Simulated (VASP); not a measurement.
Level of theory: PBEsol GGA, VASP's PBE PAW potentials (set 64) (plane waves; VASP).

VASP input:

**INCAR**
```
LREAL = .FALSE.
ALGO = Normal
LCHARG = .FALSE.
LMAXMIX = 6
ISIF = 2   # forces and stress, cell fixed
NELM = 100   # most electronic steps
EDIFF = 1E-7
LWAVE = .FALSE.
ISMEAR = 0   # Gaussian
SIGMA = 0.05   # width (eV)
GGA = PS   # PBEsol
LASPH = .TRUE.
ENCUT = 520   # plane-wave cut-off (eV)
PREC = Accurate
SYSTEM = EuO
```

**POSCAR**
```
EuO
1.0
  0.0000000000   2.4241410763   2.4241410763
  2.4241410763   0.0000000000   2.4241410763
  2.4241410763   2.4241410763   0.0000000000
Eu O
1 1
Cartesian
  0.0000000000   0.0000000000   0.0000000000
  2.4241410763   2.4241410763   2.4241410763
```

File KPOINTS:
```
Automatic mesh
0
Gamma
9 9 9
0 0 0
```

POTCAR, in this order: Eu_2 O (PBE.64 set). Program: vasp_std.

Output of the run:

File OSZICAR:
```
       N       E                     dE             d eps       ncg     rms          rms(c)
DAV:   1     0.918277229246E+02    0.91828E+02   -0.63703E+03   802   0.123E+03
DAV:   2    -0.828281625867E+01   -0.10011E+03   -0.94542E+02  1151   0.328E+02
DAV:   3    -0.156540839245E+02   -0.73713E+01   -0.72687E+01  1192   0.958E+01
DAV:   4    -0.157606431790E+02   -0.10656E+00   -0.10638E+00  1248   0.937E+00
DAV:   5    -0.157611808811E+02   -0.53770E-03   -0.53753E-03  1101   0.589E-01    0.198E+01
DAV:   6    -0.141177993946E+02    0.16434E+01   -0.11085E+01  1224   0.294E+01    0.194E+01
DAV:   7    -0.140411469499E+02    0.76652E-01   -0.43140E-01  1180   0.650E+00    0.116E+01
DAV:   8    -0.140420741333E+02   -0.92718E-03   -0.78663E-02  1140   0.366E+00    0.375E-01
DAV:   9    -0.140417753797E+02    0.29875E-03   -0.20120E-03  1057   0.440E-01    0.163E-01
DAV:  10    -0.140418458603E+02   -0.70481E-04   -0.50331E-04  1190   0.271E-01    0.636E-02
DAV:  11    -0.140418449849E+02    0.87533E-06   -0.14481E-05  1219   0.490E-02    0.177E-02
DAV:  12    -0.140418456097E+02   -0.62481E-06   -0.20921E-06   854   0.149E-02    0.109E-03
DAV:  13    -0.140418456572E+02   -0.47433E-07   -0.62709E-08   667   0.278E-03
   1 F= -.14041846E+02 E0= -.14041846E+02  d E =-.277572E-11
```

OUTCAR:
```
------------------------ aborting loop because EDIFF is reached ----------------------------------------
  FORCE on cell =-STRESS in cart. coord.  units (eV):
  Direction    XX          YY          ZZ          XY          YZ          ZX
  --------------------------------------------------------------------------------------
  Total        0.7396042      0.7396042      0.7396042      0.0000000      0.0000000      0.0000000
  in kB       41.5916626     41.5916626     41.5916626      0.0000000      0.0000000      0.0000000
  external PRESSURE =      41.5916626 kB  Pullay stress =       0.0000000 kB
  volume of cell :       28.49
      direct lattice vectors                 reciprocal lattice vectors
     0.000000000  2.424141076  2.424141076    -0.206258623  0.206258623  0.206258623
     2.424141076  0.000000000  2.424141076     0.206258623 -0.206258623  0.206258623
     2.424141076  2.424141076  0.000000000     0.206258623  0.206258623 -0.206258623
  FREE ENERGIE OF THE ION-ELECTRON SYSTEM (eV)
  ---------------------------------------------------
  free  energy   TOTEN  =       -14.0418456572 eV

  energy  without entropy=      -14.0418456572  energy(sigma->0) =      -14.04184566
```
(Selected blocks of OUTCAR.)

The 4f electrons are frozen in the core of the lanthanide potential, so 4f levels, which can set the real gap, and their magnetism are missing.

The compound is EuO in the rock salt structure. This cell is one point of a volume scan, at 0.97 of the reference volume.
